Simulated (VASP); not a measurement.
Input of a VASP 6.6.1 run:

The input INCAR:

```
SYSTEM = SbP3
PREC     = Accurate       ! precision mode
ENCUT    = 520            ! plane-wave cutoff, eV
EDIFF    = 1E-6           ! SCF threshold, eV
ISMEAR   = 0              ! smearing method
SIGMA    = 0.1            ! smearing width, eV
LREAL    = .FALSE.        ! projectors in reciprocal space
LASPH    = .TRUE.         ! aspherical terms in the spheres
NELM     = 60             ! most SCF steps
ALGO     = Normal         ! electronic algorithm
ISIF     = 2              ! what is computed and relaxed
LWAVE    = .FALSE.        ! write WAVECAR
LCHARG   = .FALSE.        ! write CHGCAR
GGA      = PE             ! functional
NBANDS   = 18             ! bands
```

File KPOINTS:

```
regular mesh
0
G
  6 6 4
  0 0 0
```

The input POSCAR:

```
SbP3
1.0
    5.8663001148      0.0000000000      0.0000000000
   -2.9331500575      5.0803649257      0.0000000000
    0.0000000000      0.0000000000      5.7425040987
Sb P
1 3
Direct
    0.3333333333      0.6666666667      0.2365832992
    0.3324576899      0.4478240292      0.6179176682
    0.1153663393      0.6675423101      0.6179176682
    0.5521759708      0.8846336607      0.6179176682
```

Potentials or basis: VASP PAW PBE potentials, release 64 (Sb, P).

Launch:

```sh
$ cat potpaw_PBE.64/Sb/POTCAR potpaw_PBE.64/P/POTCAR > POTCAR
$ mpirun -np 1 vasp_std > vasp.out
```

(1) Predict the band gap on the k mesh.

(2) Estimate the largest force.

(3) Predict the pressure.

Answers

(1) 2.38 eV (least direct gap 2.47 eV).

(2) 0.103 eV/Å.

(3) -0.1 GPa.

Caveat: spin-orbit coupling is left out, which moves the levels of the heavy elements; this functional lacks dispersion, which binds layers or chains, so the pressure and a relaxed spacing across them are unreliable.

Timing: the PBE single point behind this (4 atoms in its input) took 2.1 min of wall time on one MPI rank of virtual AMD Turin. The host was shared with other jobs.
